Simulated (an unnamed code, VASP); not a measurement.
**Cross-check of ZrTeSe between VASP and the unnamed code**

Wanted: the spread between two codes on one cell, functional and k mesh. The cell is taken from a series of runs on this material, whose earlier steps may have relaxed, scaled, displaced or heated it; both programs get it as it stands.

Program: the unnamed code. Level of theory: plane waves, with VASP 6.6.1 beside it; PBEsol. Results are calculated unless marked as measured.

## Step 1: Starting point

The cell holds 3 atoms: 1 Zr, 1 Se and 1 Te. Cell: a = 3.809 Å, b = 3.809 Å, c = 30.000 Å, α = 90.0°, β = 90.0°, γ = 120.0°. Vacuum lies along c.

Coordinates:

```
Zr Se Te
1.0
     3.80856    0.00000    0.00000
    -1.90428    3.29831    0.00000
     0.00000    0.00000   30.00000
Zr Se Te
1 1 1
Direct
  0.00000 0.00000 0.33670
  0.33333 0.66667 0.38633
  0.66667 0.33333 0.27364
```

## Step 2: VASP: zone-centre phonons, PBEsol

Second derivatives magnify differences that forces hide, and they need a tight electronic threshold.

Lines of VASP's logs that name or quote its potential files are left out.

File INCAR:

```
SYSTEM = ZrTeSe
PREC = Accurate
ENCUT = 500
EDIFF = 1E-08
NELM = 120
ISMEAR = 1
SIGMA = 0.15
LREAL = .FALSE.
ALGO = Normal
GGA = PS
NBANDS = 18
LASPH = .TRUE.
LORBIT = 11
LWAVE = .FALSE.
LCHARG = .FALSE.
ISIF = 2
IBRION = 8
GGA_COMPAT = .FALSE.
NELMDL = -8
KPAR = 2
```

File POSCAR:

```
ZrTeSe
1.0
    3.8085566949      0.0000000000      0.0000000000
   -1.9042783474      3.2983068495      0.0000000000
    0.0000000000      0.0000000000     30.0000000000
Zr Se Te
1 1 1
Direct
    0.0000000000      0.0000000000      0.3366972933
    0.3333333333      0.6666666667      0.3863271965
    0.6666666667      0.3333333333      0.2736421770
```

File KPOINTS:

```
Automatic mesh
0
Gamma
12 12 1
0 0 0
```

The projector-augmented-wave data sets are Zr_sv, Se and Te (PBE family, release 64).

The run is started by

```sh
$ mpirun -np 2 vasp_std
```

Numbers of over 12 decimals in the logs are rounded to 6 here.

Log:

```text
[banner, memory and clock lines left out]
running    2 mpi-ranks, on    1 nodes
 distrk:  each k-point on    1 cores,    2 groups
 distr:  one band on    1 cores,    1 groups

 POSCAR found type information on POSCAR ZrSeTe
 POSCAR found :  3 types and       3 ions
|                                                                             |
|               ----> ADVICE to this user running VASP <----                  |
|                                                                             |
|     You enforced a specific xc type in the INCAR file but a different       |
|     [... a line on the potential file left out ...]
|     I HOPE YOU KNOW WHAT YOU ARE DOING!                                     |
|                                                                             |

 LDA part: xc-table for (Slater+PW92), standard interpolation
 POSCAR, INCAR and KPOINTS ok, starting setup
 FFT: planning ... GRIDC
 FFT: planning ... GRID_SOFT
 FFT: planning ... GRID
 WAVECAR not read
 entering main loop
       N       E                     dE             d eps       ncg     rms          rms(c)
DAV:   1     0.173774729430E+03    0.17377E+03   -0.93060E+03   860   0.920E+02
DAV:   2    -0.534970215846E+00   -0.17431E+03   -0.17035E+03   936   0.208E+02
DAV:   3    -0.199214240770E+02   -0.19386E+02   -0.19302E+02  1206   0.664E+01
DAV:   4    -0.209510509569E+02   -0.10296E+01   -0.10270E+01  1048   0.122E+01
DAV:   5    -0.209925523028E+02   -0.41501E-01   -0.41484E-01  1078   0.242E+00
DAV:   6    -0.209931409962E+02   -0.58869E-03   -0.58852E-03  1024   0.326E-01
DAV:   7    -0.209931563271E+02   -0.15331E-04   -0.15330E-04  1110   0.485E-02
DAV:   8    -0.209931567721E+02   -0.44495E-06   -0.44459E-06  1048   0.746E-03    0.136E+01
DAV:   9    -0.198321804099E+02    0.11610E+01   -0.49622E+00   758   0.114E+01    0.617E+00
DAV:  10    -0.197327140381E+02    0.99466E-01   -0.10469E+00   872   0.450E+00    0.229E+00
DAV:  11    -0.197067389018E+02    0.25975E-01   -0.19557E-01   970   0.214E+00    0.849E-01
DAV:  12    -0.197051815746E+02    0.15573E-02   -0.12419E-02   960   0.698E-01    0.319E-01
DAV:  13    -0.197038906253E+02    0.12909E-02   -0.43158E-03  1006   0.422E-01    0.106E-01
DAV:  14    -0.197036126415E+02    0.27798E-03   -0.82044E-04   968   0.156E-01    0.621E-02
[...]
DAV:  24    -0.197043175699E+02   -0.64537E-05   -0.24120E-07   846   0.113E-03    0.223E-04
DAV:  25    -0.197043200117E+02   -0.24419E-05   -0.32028E-08   856   0.572E-04    0.198E-04
DAV:  26    -0.197043214367E+02   -0.14250E-05   -0.23664E-08   812   0.384E-04    0.971E-05
DAV:  27    -0.197043217320E+02   -0.29528E-06   -0.84740E-10   784   0.134E-04    0.418E-05
DAV:  28    -0.197043218624E+02   -0.13041E-06    0.35222E-10   660   0.734E-05    0.200E-05
DAV:  29    -0.197043219036E+02   -0.41230E-07    0.67761E-10   624   0.421E-05    0.162E-05
DAV:  30    -0.197043219171E+02   -0.13432E-07    0.82026E-10   564   0.247E-05    0.352E-06
DAV:  31    -0.197043219202E+02   -0.31716E-08    0.83978E-10   524   0.120E-05
   1 F= -.19704322E+02 E0= -.19703211E+02  d E =-.333163E-02
 Linear response reoptimize wavefunctions to high precision
DAV:   1    -0.197043219210E+02   -0.80672E-09    0.85101E-10   608   0.516E-06
DAV:   2    -0.197043219210E+02    0.33651E-10    0.84112E-10   456   0.175E-06
 Linear response DOF=           6
 Linear response progress:
  Degree of freedom:   1/  6
       N       E                     dE             d eps       ncg     rms          rms(c)
RMM:   1    -0.717617017205E+00   -0.71762E+00    0.32646E+00  2767   0.154E+01
RMM:   2    -0.664228497288E+00    0.53389E-01   -0.25954E-01  4334   0.310E+00    0.215E-01
RMM:   3    -0.666497980967E+00   -0.22695E-02   -0.39780E-02  5076   0.960E-01    0.846E-02
RMM:   4    -0.668907735136E+00   -0.24098E-02   -0.67979E-03  6571   0.320E-01    0.482E-02
RMM:   5    -0.669378978049E+00   -0.47124E-03   -0.10598E-03  6750   0.119E-01    0.228E-02
RMM:   6    -0.669326710876E+00    0.52267E-04   -0.13276E-04  6991   0.544E-02    0.245E-03
[...]
RMM:  14    -0.669302339457E+00   -0.86149E-06   -0.44651E-06  7266   0.373E-03    0.204E-04
RMM:  15    -0.669303337547E+00   -0.99809E-06   -0.37425E-06  7073   0.316E-03    0.201E-04
RMM:  16    -0.669304605898E+00   -0.12684E-05   -0.32426E-06  7082   0.272E-03    0.191E-04
 first order change of Fermi-energy  -0.43337E-03
 force on displaced ion       1 direction 1 :  -4.048  -0.000   0.000
 Linear response progress:
  Degree of freedom:   2/  6
       N       E                     dE             d eps       ncg     rms          rms(c)
RMM:   1    -0.852717780094E+00   -0.85272E+00    0.38608E+00   748   0.161E+01
RMM:   2    -0.798123932514E+00    0.54594E-01   -0.24276E-01  1074   0.298E+00    0.233E-01
RMM:   3    -0.800325736933E+00   -0.22018E-02   -0.44042E-02  1275   0.919E-01    0.104E-01
RMM:   4    -0.803482259762E+00   -0.31565E-02   -0.10259E-02  1541   0.313E-01    0.734E-02
RMM:   5    -0.803796662546E+00   -0.31440E-03   -0.40765E-04  1648   0.837E-02    0.436E-02
RMM:   6    -0.803827646957E+00   -0.30984E-04   -0.93285E-05  1506   0.513E-02    0.116E-02
RMM:   7    -0.803796245821E+00    0.31401E-04   -0.37457E-05  1680   0.246E-02    0.697E-03
RMM:   8    -0.803779425512E+00    0.16820E-04   -0.17739E-05  1726   0.149E-02    0.271E-03
[...]
RMM:  12    -0.807592900093E-01   -0.44157E-08   -0.65061E-07  7029   0.288E-04    0.255E-05
RMM:  13    -0.807592449387E-01    0.45071E-07    0.37113E-07  7075   0.169E-04    0.894E-06
RMM:  14    -0.807592687619E-01   -0.23823E-07   -0.25200E-07  7092   0.103E-04    0.982E-06
RMM:  15    -0.807592874992E-01   -0.18737E-07    0.10302E-07  7087   0.652E-05    0.865E-06
RMM:  16    -0.807592769280E-01    0.10571E-07   -0.75622E-08  6817   0.438E-05    0.346E-06
RMM:  17    -0.807592841469E-01   -0.72189E-08    0.26525E-08  6994   0.308E-05    0.129E-06
 first order change of Fermi-energy   0.18236E-03
 force on displaced ion       2 direction 1 :  -4.397   0.001   0.001
 Linear response progress:
  Degree of freedom:   4/  6
       N       E                     dE             d eps       ncg     rms          rms(c)
RMM:   1    -0.122859690063E+00   -0.12286E+00    0.83558E-04  1698   0.124E+00
RMM:   2    -0.115651981866E+00    0.72077E-02   -0.64781E-03  1317   0.366E-01    0.179E-01
RMM:   3    -0.115621705092E+00    0.30277E-04   -0.81894E-04  1298   0.140E-01    0.122E-01
RMM:   4    -0.115748114555E+00   -0.12641E-03   -0.25801E-04  1447   0.683E-02    0.336E-02
RMM:   5    -0.115771949048E+00   -0.23834E-04   -0.83893E-05  1490   0.369E-02    0.976E-03
RMM:   6    -0.115759645970E+00    0.12303E-04   -0.23314E-05  1589   0.179E-02    0.548E-03
RMM:   7    -0.115740592395E+00    0.19054E-04   -0.64087E-06  1575   0.102E-02    0.122E-03
RMM:   8    -0.115742557904E+00   -0.19655E-05   -0.18881E-06  1642   0.473E-03    0.689E-04
RMM:   9    -0.115741899687E+00    0.65822E-06    0.20150E-06  1676   0.252E-03    0.287E-04
RMM:  10    -0.115741793237E+00    0.10645E-06    0.34023E-06  1670   0.136E-03    0.156E-04
RMM:  11    -0.115740795001E+00    0.99824E-06    0.11381E-06  1653   0.758E-04    0.687E-05
RMM:  12    -0.115740498456E+00    0.29655E-06    0.46802E-07  1620   0.464E-04    0.563E-05
RMM:  13    -0.115740181752E+00    0.31670E-06    0.28421E-07  1597   0.306E-04    0.294E-05
RMM:  14    -0.115740208128E+00   -0.26376E-07    0.47917E-07  1698   0.170E-04    0.167E-05
RMM:  15    -0.115740201844E+00    0.62844E-08    0.25292E-07  1599   0.107E-04    0.113E-05
RMM:  16    -0.115740207664E+00   -0.58200E-08    0.12695E-07  1646   0.706E-05    0.957E-06
RMM:  17    -0.115740244753E+00   -0.37089E-07   -0.38727E-08  1595   0.513E-05    0.596E-06
RMM:  18    -0.115740255436E+00   -0.10683E-07    0.44291E-08  1583   0.395E-05    0.218E-06
RMM:  19    -0.115740264246E+00   -0.88098E-08   -0.38781E-08  1632   0.293E-05    0.133E-06
 first order change of Fermi-energy  -0.96402E+00
 force on displaced ion       2 direction 3 :   0.000   0.000  -7.816
 Linear response progress:
  Degree of freedom:   5/  6
       N       E                     dE             d eps       ncg     rms          rms(c)
RMM:   1    -0.452975285668E-01   -0.45298E-01   -0.11722E-02  6613   0.833E-01
RMM:   2    -0.421845577070E-01    0.31130E-02   -0.57182E-03  5481   0.286E-01    0.675E-02
RMM:   3    -0.422940575282E-01   -0.10950E-03   -0.54844E-04  5697   0.933E-02    0.435E-02
RMM:   4    -0.423753453464E-01   -0.81288E-04   -0.14448E-04  6127   0.396E-02    0.265E-02
RMM:   5    -0.424877044140E-01   -0.11236E-03   -0.39402E-05  5662   0.268E-02    0.342E-03
RMM:   6    -0.424812064096E-01    0.64980E-05   -0.10424E-05  6364   0.107E-02    0.207E-03
RMM:   7    -0.424812624429E-01   -0.56033E-07   -0.56467E-06  6752   0.512E-03    0.878E-04
RMM:   8    -0.424793472127E-01    0.19152E-05    0.40744E-07  6839   0.237E-03    0.403E-04
RMM:   9    -0.424803970669E-01   -0.10499E-05   -0.24447E-06  6839   0.137E-03    0.208E-04
RMM:  10    -0.424805412571E-01   -0.14419E-06    0.15367E-06  7007   0.731E-04    0.133E-04
RMM:  11    -0.424807173952E-01   -0.17614E-06   -0.87322E-07  6874   0.422E-04    0.271E-05
RMM:  12    -0.424807239639E-01   -0.65687E-08    0.47103E-07  6990   0.245E-04    0.331E-05
RMM:  13    -0.424807655538E-01   -0.41590E-07   -0.28417E-07  7031   0.148E-04    0.208E-05
RMM:  14    -0.424807786300E-01   -0.13076E-07    0.16471E-07  7183   0.899E-05    0.189E-05
RMM:  15    -0.424808063334E-01   -0.27703E-07   -0.88097E-08  6623   0.586E-05    0.750E-06
RMM:  16    -0.424808260014E-01   -0.19668E-07    0.66818E-08  6857   0.407E-05    0.157E-06
RMM:  17    -0.424808321962E-01   -0.61948E-08   -0.29912E-08  6921   0.272E-05    0.814E-07
 first order change of Fermi-energy   0.22332E-03
 force on displaced ion       3 direction 1 :  -2.617   0.000  -0.001
 Linear response progress:
  Degree of freedom:   6/  6
       N       E                     dE             d eps       ncg     rms          rms(c)
RMM:   1    -0.840421377756E-01   -0.84042E-01    0.15567E-03  1731   0.880E-01
RMM:   2    -0.796541176239E-01    0.43880E-02   -0.62525E-03  1407   0.308E-01    0.144E-01
RMM:   3    -0.796280728437E-01    0.26045E-04   -0.59598E-04  1397   0.108E-01    0.988E-02
RMM:   4    -0.796936277776E-01   -0.65555E-04   -0.20340E-04  1504   0.520E-02    0.598E-02
RMM:   5    -0.797203664213E-01   -0.26739E-04   -0.63164E-05  1490   0.326E-02    0.229E-02
RMM:   6    -0.797472412781E-01   -0.26875E-04   -0.28271E-05  1467   0.208E-02    0.695E-03
RMM:   7    -0.797409461572E-01    0.62951E-05   -0.99711E-06  1611   0.109E-02    0.253E-03
RMM:   8    -0.797388341901E-01    0.21120E-05   -0.42661E-06  1661   0.512E-03    0.167E-03
RMM:   9    -0.797389458589E-01   -0.11167E-06   -0.87350E-06  1652   0.274E-03    0.111E-03
RMM:  10    -0.797393771332E-01   -0.43127E-06   -0.29085E-06  1597   0.198E-03    0.380E-04
RMM:  11    -0.797395940050E-01   -0.21687E-06   -0.25315E-06  1698   0.879E-04    0.920E-05
RMM:  12    -0.797397765589E-01   -0.18255E-06   -0.65155E-07  1675   0.483E-04    0.762E-05
RMM:  13    -0.797402404857E-01   -0.46393E-06   -0.11031E-06  1615   0.326E-04    0.971E-05
RMM:  14    -0.797405543436E-01   -0.31386E-06   -0.63300E-07  1587   0.227E-04    0.385E-05
RMM:  15    -0.797408419340E-01   -0.28759E-06   -0.59128E-07  1583   0.162E-04    0.226E-05
RMM:  16    -0.797408886895E-01   -0.46756E-07   -0.44279E-07  1659   0.891E-05    0.214E-05
RMM:  17    -0.797409016686E-01   -0.12979E-07   -0.13287E-07  1692   0.515E-05    0.549E-06
RMM:  18    -0.797408931098E-01    0.85588E-08   -0.15584E-07  1571   0.381E-05    0.649E-06
RMM:  19    -0.797408913141E-01    0.17957E-08   -0.59637E-08  1618   0.299E-05    0.507E-06
 first order change of Fermi-energy  -0.71344E+00
 force on displaced ion       3 direction 3 :  -0.000   0.000  -7.893
 Linear response finished
```

From OUTCAR (step 2):

```text
ion  position               nearest neighbor table
   1  0.000  0.000  0.337-   2 2.66   2 2.66   2 2.66   3 2.90   3 2.90   3 2.90
   2  0.333  0.667  0.386-   1 2.66   1 2.66   1 2.66
   3  0.667  0.333  0.274-   1 2.90   1 2.90   1 2.90

  LATTYP: Found a hexagonal cell.
 ALAT       =     3.8085566949
 C/A-ratio  =     7.8769997149

 Subroutine GETGRP returns: Found  6 space group operations
 (whereof  6 operations were pure point group operations)

The static configuration has the point symmetry C_3v.

 Found     19 irreducible k-points:

   k-points           NKPTS =     19   k-points in BZ     NKDIM =     19   number of bands    NBANDS=     18

   dimension x,y,z NGX =    28 NGY =   28 NGZ =  224
   dimension x,y,z NGXF=    56 NGYF=   56 NGZF=  448

   ENCUT  =  500.0 eV  36.75 Ry    6.06 a.u.   6.94  6.94 54.70*2*pi/ulx,y,z

   NELECT =      24.0000    total number of electrons

 k-points in reciprocal lattice and weights: Automatic mesh
   0.00000000  0.00000000  0.00000000       0.007
   0.08333333 -0.00000000  0.00000000       0.042
   0.16666667  0.00000000  0.00000000       0.042
   0.25000000 -0.00000000  0.00000000       0.042
   0.33333333 -0.00000000  0.00000000       0.042
   0.41666667  0.00000000  0.00000000       0.042
   0.50000000 -0.00000000  0.00000000       0.021
   0.08333333  0.08333333  0.00000000       0.042
   0.16666667  0.08333333  0.00000000       0.083
[...]
0.33333333  0.25000000  0.00000000       0.083
   0.33333333  0.33333333  0.00000000       0.014

 average (electrostatic) potential at core
       1 -86.8339       2 -60.6086       3 -96.2683

  Total        0.0639879      0.0639879      0.0830011      0.0000000     -0.0000000      0.0000000
  in kB        0.2720417      0.2720417      0.3528757      0.0000000     -0.0000000      0.0000000
  external PRESSURE =       0.2989864 kB  Pullay stress =       0.0000000 kB

  energy-cutoff  :      500.00
  volume of cell :      376.85
      direct lattice vectors                 reciprocal lattice vectors
     3.808556695  0.000000000  0.000000000     0.262566657  0.151592930  0.000000000
    -1.904278347  3.298306849  0.000000000     0.000000000  0.303185860  0.000000000
     0.000000000  0.000000000 30.000000000     0.000000000  0.000000000  0.033333333

 POSITION                                       TOTAL-FORCE (eV/Angst)
 -----------------------------------------------------------------------------------
      0.00000      0.00000     10.10092         0.000000     -0.000000      0.000827
     -0.00000      2.19887     11.58982         0.000000     -0.000000      0.027159
      1.90428      1.09944      8.20927        -0.000000      0.000000     -0.027985
 -----------------------------------------------------------------------------------
    total drift:                                0.000000     -0.000000      0.000160

 Eigenvectors and eigenvalues of the dynamical matrix
 ----------------------------------------------------

   1 f  =    7.424072 THz    46.646817 2PiTHz  247.640370 cm-1    30.703479 meV
             X         Y         Z           dx          dy          dz
      0.000000  0.000000 10.100919    -0.000000    0.000000    0.813847
     -0.000000  2.198871 11.589816    -0.000000    0.000000   -0.501609
      1.904278  1.099436  8.209265     0.000000   -0.000000   -0.293330

   2 f  =    4.623141 THz    29.048051 2PiTHz  154.211380 cm-1    19.119766 meV
             X         Y         Z           dx          dy          dz
      0.000000  0.000000 10.100919     0.000000    0.000000   -0.177262
     -0.000000  2.198871 11.589816    -0.000000   -0.000000   -0.695055
      1.904278  1.099436  8.209265     0.000000    0.000000    0.696762

   3 f  =    4.559424 THz    28.647707 2PiTHz  152.086018 cm-1    18.856255 meV
             X         Y         Z           dx          dy          dz
      0.000000  0.000000 10.100919     0.561067    0.284162    0.000000
     -0.000000  2.198871 11.589816    -0.689826   -0.349375    0.000000
      1.904278  1.099436  8.209265     0.072104    0.036519   -0.000000

   4 f  =    4.559424 THz    28.647707 2PiTHz  152.086018 cm-1    18.856255 meV
             X         Y         Z           dx          dy          dz
      0.000000  0.000000 10.100919     0.284162   -0.561067    0.000000
     -0.000000  2.198871 11.589816    -0.349375    0.689826    0.000000
      1.904278  1.099436  8.209265     0.036519   -0.072104   -0.000000

   5 f  =    2.945663 THz    18.508145 2PiTHz   98.256734 cm-1    12.182277 meV
             X         Y         Z           dx          dy          dz
      0.000000  0.000000 10.100919    -0.490319   -0.248335   -0.000000
     -0.000000  2.198871 11.589816    -0.328894   -0.166577   -0.000000
      1.904278  1.099436  8.209265     0.668780    0.338721   -0.000000

   6 f  =    2.945663 THz    18.508145 2PiTHz   98.256734 cm-1    12.182277 meV
             X         Y         Z           dx          dy          dz
      0.000000  0.000000 10.100919    -0.248335    0.490319   -0.000000
     -0.000000  2.198871 11.589816    -0.166577    0.328894    0.000000
      1.904278  1.099436  8.209265     0.338721   -0.668780   -0.000000

   7 f/i=    0.001105 THz     0.006946 2PiTHz    0.036874 cm-1     0.004572 meV
             X         Y         Z           dx          dy          dz
      0.000000  0.000000 10.100919    -0.000000   -0.000000    0.553382
     -0.000000  2.198871 11.589816    -0.000000   -0.000000    0.515061
      1.904278  1.099436  8.209265    -0.000000   -0.000000    0.654584

   8 f/i=    0.016185 THz     0.101690 2PiTHz    0.539858 cm-1     0.066934 meV
             X         Y         Z           dx          dy          dz
      0.000000  0.000000 10.100919    -0.236299    0.496524    0.000000
     -0.000000  2.198871 11.589816    -0.221697    0.465841    0.000000
      1.904278  1.099436  8.209265    -0.282271    0.593121    0.000000

   9 f/i=    0.016185 THz     0.101690 2PiTHz    0.539858 cm-1     0.066934 meV
             X         Y         Z           dx          dy          dz
      0.000000  0.000000 10.100919     0.496524    0.236299    0.000000
     -0.000000  2.198871 11.589816     0.465841    0.221697    0.000000
      1.904278  1.099436  8.209265     0.593121    0.282271    0.000000

 ELASTIC MODULI CONTR FROM IONIC RELAXATION (kBar)
 Direction    XX          YY          ZZ          XY          YZ          ZX
 --------------------------------------------------------------------------------
 XX        -112.1155    -68.5204   -137.9321     -0.0000     49.8744      0.0000
 YY         -68.5204   -112.1155   -137.9321     -0.0000    -49.8744     -0.0000
 ZZ        -137.9321   -137.9321   -215.1629     -0.0000      0.0000      0.0000
 XY          -0.0000     -0.0000     -0.0000    -21.7975     -0.0000     44.6456
 YZ          49.8744    -49.8744      0.0000     -0.0000   -124.3188     -0.0000
 ZX           0.0000     -0.0000      0.0000     44.6456     -0.0000    -96.3649
 --------------------------------------------------------------------------------
```

(Part 1 of 2 ends here.)

[Lines on the potential files, build, host, timing and source positions are cut from VASP's logs without a mark.]

[Logs are printed without paths, hosts, clocks, repeated set-up lines and the standing remarks that a program may print on its own settings, such as how far it seeks lower states.]

[Hosts, paths, dates, database ids (printed as entryN), source tags and the programs' standing remarks are cut or masked in the printed files.]

[VASP runs that did not converge can be left out without a line of their own.]
